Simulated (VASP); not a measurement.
# SnP2Pb (alpha-NaFeO2 type (invented)) (R-3m) in VASP: notebook

Runs on SnP2Pb (alpha-NaFeO2 type (invented)). Level: PBE. Tasks: single point, relaxation of cell and atoms.

Program: VASP 6.6.1. These are calculated values, not measurements. Logs are shortened: lines on timing, memory, paths and dates and some standing lists are left out, and cuts for length are marked.

## Step 1: The cell of the first run

The structure is trigonal, space group R-3m (No. 166). The conventional cell has a = 4.020 Å, b = 4.020 Å, c = 19.872 Å, α = 90.00°, β = 90.00°, γ = 120.00°. Sn (site symmetry -3m) has 6 P at 2.77 Å within 3.6 Å. Within 4.1 Å of Pb (site symmetry -3m) lie 6 P at 2.94 Å and 6 Pb at 4.02 Å and 6 Sn at 4.04 Å. Within 3.6 Å of P (site symmetry 3m) lie 3 Sn at 2.77 Å and 3 Pb at 2.94 Å.

## Step 2: Single point, PBE

Contents of INCAR:

```
SYSTEM = SnP2Pb
ALGO = Normal
EDIFF = 1E-7
ENCUT = 520
GGA = PE
ISIF = 2
ISMEAR = 0
LASPH = .TRUE.
LCHARG = .FALSE.
LREAL = .FALSE.
LWAVE = .FALSE.
NBANDS = 27
NELM = 60
PREC = Accurate
SIGMA = 0.1
```

Contents of KPOINTS:

```
k-points
0
G
  6 6 6
  0 0 0
```

Contents of POSCAR:

```
SnP2Pb
1.0
    2.0101936102      1.1605856610      6.6238675822
   -2.0101936102      1.1605856610      6.6238675822
    0.0000000000     -2.3211718049      6.6238674976
Sn Pb P
1 1 2
Direct
    1.0000000000      0.0000000000      0.0000000000
    0.5000000000      0.5000000000      0.5000000000
    0.2576464677      0.2576464677      0.2576464677
    0.7423535323      0.7423535323      0.7423535323
```

Potentials or basis: VASP PAW PBE potentials, release 64 (Sn_d, Pb_d, P).

On the command line:

```bash
> cat potpaw_PBE.64/Sn_d/POTCAR potpaw_PBE.64/Pb_d/POTCAR potpaw_PBE.64/P/POTCAR > POTCAR
> mpirun -np 1 vasp_std > vasp.out
```

OUTCAR:

```text
SYSTEM = SnP2Pb
   EDIFF = 1E-7
   ENCUT = 520
   GGA = PE
   ISIF = 2
   ISMEAR = 0
   LASPH = .TRUE.
   LREAL = .FALSE.
   NELM = 60
   PREC = Accurate

 ion  position               nearest neighbor table
   1  0.000  0.000  0.000-   4 2.77   3 2.77   4 2.77   4 2.77   3 2.77   3 2.77
   2  0.500  0.500  0.500-   3 2.94   4 2.94   3 2.94   3 2.94   4 2.94   4 2.94
   3  0.258  0.258  0.258-   1 2.77   1 2.77   1 2.77   2 2.94   2 2.94   2 2.94
   4  0.742  0.742  0.742-   1 2.77   1 2.77   1 2.77   2 2.94   2 2.94   2 2.94

  LATTYP: Found a trigonal (rhomboedric) cell.
 ALAT       =     7.0187932847
 COS(alpha) =     0.8359482497

  Lattice vectors:

 A1 = (   2.0101936102,   1.1605856610,   6.6238675822)
 A2 = (  -2.0101936102,   1.1605856610,   6.6238675822)
 A3 = (   0.0000000000,  -2.3211718049,   6.6238674976)

Analysis of symmetry for initial positions (statically):
=====================================================================
 Subroutine PRICEL returns:
 Original cell was already a primitive cell.

 Routine SETGRP: Setting up the symmetry group for a
 trigonal (rhombohedral) supercell.

 Subroutine GETGRP returns: Found 12 space group operations
 (whereof 12 operations were pure point group operations)
 out of a pool of 12 trial point group operations.

The static configuration has the point symmetry D_3d.

Analysis of symmetry for dynamics (positions and initial velocities):
=====================================================================
 Subroutine PRICEL returns:
 Original cell was already a primitive cell.

 Routine SETGRP: Setting up the symmetry group for a
 trigonal (rhombohedral) supercell.

 Subroutine GETGRP returns: Found 12 space group operations
 (whereof 12 operations were pure point group operations)
 out of a pool of 12 trial point group operations.

The dynamic configuration has the point symmetry D_3d.

 Subroutine INISYM returns: Found 12 space group operations
 (whereof 12 operations are pure point group operations),
 and found     1 'primitive' translations

----------------------------------------------------------------------------------------

                                     Primitive cell

  volume of cell :      92.7210

  direct lattice vectors                    reciprocal lattice vectors
     2.010193610  1.160585661  6.623867582     0.248732260  0.143605636  0.050323071
    -2.010193610  1.160585661  6.623867582    -0.248732260  0.143605636  0.050323071
     0.000000000 -2.321171805  6.623867498     0.000000000 -0.287211276  0.050323060

[... 83 lines left out ...]
   LSORBIT =      F    spin-orbit coupling
   LASPH  =      T    aspherical Exc in radial PAW
   ENCUT  =  520.0 eV  38.22 Ry    6.18 a.u.  13.05 13.05 13.05*2*pi/ulx,y,z
   NELM   =     60;   NELMIN=  2; NELMDL= -5     # of ELM steps
   EDIFF  = 0.1E-06   stopping-criterion for ELM
   LREAL  =      F    real-space projection
   EDIFFG = 0.1E-05   stopping-criterion for IOM
   NSW    =      0    number of steps for IOM
   IBRION =     -1    ionic relax: 0-MD 1-quasi-New 2-CG
   NFREE  =      0    steps in history (QN), initial steepest desc. (CG)
   ISIF   =      2    stress and relaxation
   ISYM   =      2    0-nonsym 1-usesym 2-fastsym
   POTIM  = 0.5000    time-step for ionic-motion
   TEBEG  =    0.0;   TEEND  =   0.0 temperature during run
   PSTRESS=    0.0 pullay stress
   NELECT =      38.0000    total number of electrons
   NUPDOWN=      -1.0000    fix difference up-down
   EMIN   =  10.00;   EMAX   =-10.00  energy-range for DOS
   EFERMI =   0.00;   METHOD = LEGACY
   ISMEAR =     0;   SIGMA  =   0.10  broadening in eV -4-tet -1-fermi 0-gaus
   EFERMI_NEDOS =   21; number of points for ismear=-14 and -15
   IALGO  =     38    algorithm
   IMIX   =      4    mixing-type and parameters
     AMIX     =   0.40;   BMIX     =  1.00
     AMIX_MAG =   1.60;   BMIX_MAG =  1.00
  volume/ion in A,a.u.               =      23.18       156.43
  Fermi-wavevector in a.u.,A,eV,Ry     =   1.216027  2.297959 20.119242  1.478723
  Thomas-Fermi vector in A             =   2.351395
   LORBIT       =      0    0 simple, 1 ext, 2 COOP (PROOUT), +10 PAW based schemes
   GGA     = PE    functional components
   LHFCALC =     F    Hartree Fock is set to
   AEXX    =    0.0000 exact exchange contribution
   IVDW    =     0    specifies the selected vdW correction
   LEPSILON=     F    determine dielectric tensor
   LRPA    =     F    only Hartree local field effects (RPA)
 non-spin polarized calculation
 Gauss-broadening in eV      SIGMA  =   0.10
  energy-cutoff  :      520.00
  volume of cell :       92.72
 maximum number of plane-waves:      2520
 NGX is ok and might be reduce to    54
   NGX = 27   NGY = 27   NGZ = 27

 number of electron      37.9999995 magnetization

 Free energy of the ion-electron system (eV)
  ---------------------------------------------------
  ext. energy  EPLUGINS =         0.00000000
  ---------------------------------------------------
  free energy    TOTEN  =       -17.90699912 eV

  energy without entropy =      -17.90106240  energy(sigma->0) =      -17.90403076

 E-fermi :   7.1211     XC(G=0): -10.2419

 val. band max:        6.9352868546   @ k =  -0.3333   0.5000   0.3333
 cond. band min:       7.1729939164   @ k =   0.3333   0.1667   0.0000
 fundamental gap:      0.2377070618
 Fermi energy:         7.1210817389

 k-point     1 :       0.0000    0.0000    0.0000
  band No.  band energies     occupation
      1     -14.3405      2.00000
      2     -14.3405      2.00000
      3     -14.3309      2.00000
      4     -14.3108      2.00000
      5     -14.3108      2.00000
      6      -9.6868      2.00000
[... 709 lines left out ...]
     26      13.4335      0.00000
     27      14.2131      0.00000

 [... further k-points ...]
[... 5 lines left out ...]
  --------------------------------------------------------------------------------------
  -------------------------------------------------------------------------------------
  Total       -0.0774394     -0.0774394     -0.0536047      0.0000000     -0.0000000      0.0000000
  in kB       -1.3381185     -1.3381185     -0.9262656      0.0000000     -0.0000000      0.0000000
  external PRESSURE =      -1.2008342 kB  Pullay stress =       0.0000000 kB

 VOLUME and BASIS-vectors are now :
 -----------------------------------------------------------------------------
  energy-cutoff  :      520.00
  volume of cell :       92.72
      direct lattice vectors                 reciprocal lattice vectors
     2.010193610  1.160585661  6.623867582     0.248732260  0.143605636  0.050323071
    -2.010193610  1.160585661  6.623867582    -0.248732260  0.143605636  0.050323071
     0.000000000 -2.321171805  6.623867498     0.000000000 -0.287211276  0.050323060

 POSITION                                       TOTAL-FORCE (eV/Angst)
 -----------------------------------------------------------------------------------
      0.00000      0.00000      0.00000         0.000000      0.000000     -0.000000
      0.00000     -0.00000      9.93580        -0.000000      0.000000     -0.000000
      0.00000     -0.00000      5.11985         0.000000     -0.000000      0.000858
      0.00000     -0.00000     14.75175         0.000000      0.000000     -0.000858
 -----------------------------------------------------------------------------------
    total drift:                                0.000000      0.000000      0.000000

  FREE ENERGIE OF THE ION-ELECTRON SYSTEM (eV)
  ---------------------------------------------------
  free  energy   TOTEN  =       -17.9069991243 eV

  energy  without entropy=      -17.9010623952  energy(sigma->0) =      -17.90403076
```

OSZICAR:

```text
N       E                     dE             d eps       ncg     rms          rms(c)
DAV:   1     0.356293962305E+03    0.35629E+03   -0.17948E+04  1745   0.170E+03
DAV:   2     0.236249661093E+02   -0.33267E+03   -0.32351E+03  1744   0.446E+02
DAV:   3    -0.166024655524E+02   -0.40227E+02   -0.39539E+02  2196   0.154E+02
DAV:   4    -0.182960227979E+02   -0.16936E+01   -0.16835E+01  2092   0.324E+01
DAV:   5    -0.183630672612E+02   -0.67044E-01   -0.67014E-01  2676   0.670E+00    0.491E+00
DAV:   6    -0.179094638755E+02    0.45360E+00   -0.10515E+00  2350   0.761E+00    0.280E+00
DAV:   7    -0.179062450341E+02    0.32188E-02   -0.25318E-01  2386   0.221E+00    0.140E+00
DAV:   8    -0.179074210269E+02   -0.11760E-02   -0.27357E-02  2141   0.134E+00    0.135E-01
DAV:   9    -0.179068703620E+02    0.55066E-03   -0.29854E-03  2317   0.499E-01    0.589E-02
DAV:  10    -0.179069817561E+02   -0.11139E-03   -0.44234E-04  2234   0.112E-01    0.349E-02
DAV:  11    -0.179069976199E+02   -0.15864E-04   -0.70867E-05  2181   0.659E-02    0.594E-03
DAV:  12    -0.179069991345E+02   -0.15146E-05   -0.79299E-06  2231   0.166E-02    0.665E-03
DAV:  13    -0.179069991243E+02    0.10224E-07   -0.30344E-07  1821   0.421E-03
   1 F= -.17906999E+02 E0= -.17904031E+02  d E =-.593673E-02
```

Run time: 5.9 min. Hardware: 1 thread of Intel Xeon Platinum 8259CL at 2.50GHz (Skylake/Cascade Lake), shared host; peak memory 0.43 GiB.

What came out:

| Item | Value |
| --- | --- |
| Free energy | -17.9070 eV |
| Pressure | -0.1 GPa |
| Band gap on the k mesh | zero (bands 19 and 20 overlap by 1.88 eV) |

Caveat: spin-orbit coupling is left out, which moves the levels of the heavy elements.

## Step 3: Relaxation of cell and atoms, PBE

This run uses another cell than the first one, of 26.20 Å³/atom.

Contents of INCAR:

```
SYSTEM = SnP2Pb
PREC = Accurate
ENCUT = 600
EDIFF = 1E-6
ISMEAR = 0
SIGMA = 0.1
LREAL = .False.
LASPH = .True.
NELM = 60
ALGO = Normal
ISIF = 3
LWAVE = .False.
LCHARG = .False.
GGA = PE
IBRION = 2
NSW = 100
EDIFFG = -0.05
```

Contents of KPOINTS:

```
Automatic mesh
0
Gamma
  6 6 6
  0 0 0
```

Contents of POSCAR:

```
SnP2Pb
1.0
    2.1001070000      1.2124970000      6.8589210000
   -2.1001070000      1.2124970000      6.8589210000
    0.0000000000     -2.4249950000      6.8589210000
Sn Pb P
1 1 2
Direct
    1.0000000000      0.0000000000      0.0000000000
    0.5000000000      0.5000000000      0.5000000000
    0.2500000000      0.2500000000      0.2500000000
    0.7500000000      0.7500000000      0.7500000000
```

Potentials or basis: VASP PAW PBE potentials, release 64 (Sn_d, Pb_d, P).

On the command line:

```bash
> cat potpaw_PBE.64/Sn_d/POTCAR potpaw_PBE.64/Pb_d/POTCAR potpaw_PBE.64/P/POTCAR > POTCAR
> mpirun -np 1 vasp_std > vasp.out
```

OUTCAR:

```text
SYSTEM = SnP2Pb
   PREC = Accurate
   ENCUT = 600
   EDIFF = 1E-6
   ISMEAR = 0
   LREAL = .False.
   LASPH = .True.
   NELM = 60
   ISIF = 3
   GGA = PE
   IBRION = 2
   NSW = 100
   EDIFFG = -0.05

 ion  position               nearest neighbor table
   1  0.000  0.000  0.000-   4 2.97   4 2.97   3 2.97   3 2.97   4 2.97   3 2.97
   2  0.500  0.500  0.500-   3 2.97   3 2.97   4 2.97   4 2.97   3 2.97   4 2.97
   3  0.250  0.250  0.250-   1 2.97   1 2.97   2 2.97   2 2.97   1 2.97   2 2.97
   4  0.750  0.750  0.750-   2 2.97   2 2.97   1 2.97   1 2.97   2 2.97   1 2.97

  LATTYP: Found a trigonal (rhomboedric) cell.
 ALAT       =     7.2749842385
 COS(alpha) =     0.8333333419

  Lattice vectors:

 A1 = (   2.1001070000,   1.2124970000,   6.8589210000)
 A2 = (  -2.1001070000,   1.2124970000,   6.8589210000)
 A3 = (   0.0000000000,  -2.4249950000,   6.8589210000)

Analysis of symmetry for initial positions (statically):
[... 183 lines left out ...]
 val. band max:        5.5181338288   @ k =   0.1667   0.0000   0.0000
 cond. band min:       5.5409690948   @ k =   0.3333   0.3333   0.3333
 fundamental gap:      0.0228352660
 Fermi energy:         5.5285431732

 k-point     1 :       0.0000    0.0000    0.0000
  band No.  band energies     occupation
      1     -15.7037      2.00000
      2     -15.7037      2.00000
      3     -15.7025      2.00000
      4     -15.6950      2.00000
      5     -15.6950      2.00000
      6     -11.0034      2.00000
[... 880 lines left out ...]
--------------------------------------- Ionic step        8  -------------------------------------------

 number of electron      37.9999998 magnetization

 Free energy of the ion-electron system (eV)
  ---------------------------------------------------
  ext. energy  EPLUGINS =         0.00000000
  ---------------------------------------------------
  free energy    TOTEN  =       -17.90792915 eV

  energy without entropy =      -17.90198506  energy(sigma->0) =      -17.90495711

 E-fermi :   7.1304     XC(G=0): -10.2449

 val. band max:        6.9447695187   @ k =  -0.3333   0.5000   0.3333
 cond. band min:       7.1829841470   @ k =   0.3333   0.1667  -0.0000
 fundamental gap:      0.2382146282
 Fermi energy:         7.1304215618

 k-point     1 :       0.0000    0.0000    0.0000
  band No.  band energies     occupation
      1     -14.3328      2.00000
      2     -14.3328      2.00000
      3     -14.3230      2.00000
      4     -14.3030      2.00000
      5     -14.3030      2.00000
      6      -9.6801      2.00000
[... 646 lines left out ...]
  FREE ENERGIE OF THE ION-ELECTRON SYSTEM (eV)
  ---------------------------------------------------
  free  energy   TOTEN  =       -17.9079291520 eV

  energy  without entropy=      -17.9019850610  energy(sigma->0) =      -17.90495711

 reached required accuracy - stopping structural energy minimisation
```

CONTCAR:

```text
SnP2Pb
   1.00000000000000
     2.0089701888391667    1.1598791649471549    6.6274655866603105
    -2.0089701888391667    1.1598791649471549    6.6274655866603105
     0.0000000000000000   -2.3197592510298835    6.6274655802913003
  Sn              Pb              P
     1     1     2
Direct
     0.0000000000000000    0.0000000000000000    0.0000000000000000
     0.5000000000000000    0.5000000000000000    0.5000000000000000
     0.2576124221815133    0.2576124221815133    0.2576124221859977
     0.7423875778184867    0.7423875778184867    0.7423875778140022

  0.00000000E+00  0.00000000E+00  0.00000000E+00
  0.00000000E+00  0.00000000E+00  0.00000000E+00
  0.00000000E+00  0.00000000E+00  0.00000000E+00
  0.00000000E+00  0.00000000E+00  0.00000000E+00
```

Run time: 27 min. Hardware: 1 thread of Intel Xeon Platinum 8259CL at 2.50GHz (Skylake/Cascade Lake), shared host; peak memory 0.58 GiB.

Results:

| Quantity | Value |
| --- | --- |
| Free energy | -17.9079 eV |
| Relaxed volume | 23.16 Å³/atom |
| Relaxed cell | a = 7.022 Å, b = 7.022 Å, c = 7.022 Å, α = 33.25°, β = 33.25°, γ = 33.25° |
| Space group after relaxing (to 0.1 Å) | R-3m (No. 166) |
| Energy gained by relaxing | 98.5 meV/atom |
| Ionic steps | 8 |
| Pressure after relaxing | 0.0 GPa |
| Largest force after relaxing | 0.007 eV/Å |
| Band gap on the k mesh | zero (bands 19 and 20 overlap by 1.89 eV) |

Forces in eV/Å, atoms in the order of the input:
```
Sn   0.000  0.000  0.000
Pb   0.000  0.000  0.000
P    0.000  0.000  0.007
P    0.000  0.000 -0.007
```

Step by step:
```
step  energy change (eV)  largest force (eV/Å)  pressure (GPa)  volume (Å³)
   1              0.0000                0.6791           -6.09       104.79
   2             -0.3027                0.7004            1.53        90.39
   3             -0.3066                0.7070            0.58        91.63
   4             -0.3496                0.4811            0.55        91.59
   5             -0.3839                0.0210            0.75        91.52
   6             -0.3913                0.0119           -0.59        93.48
   7             -0.3916                0.0131           -0.40        93.16
   8             -0.3939                0.0065           -0.01        92.66
```

Final structure:
```
CELL_PARAMETERS angstrom
2.00897 1.15988 6.62747
-2.00897 1.15988 6.62747
0.00000 -2.31976 6.62747
ATOMIC_POSITIONS crystal
Sn 0.00000 0.00000 0.00000
Pb 0.50000 0.50000 0.50000
P 0.25761 0.25761 0.25761
P 0.74239 0.74239 0.74239
```

Caveat: spin-orbit coupling is left out, which moves the levels of the heavy elements.

The gap in the log of VASP goes by the Fermi energy; the results here count the filled bands.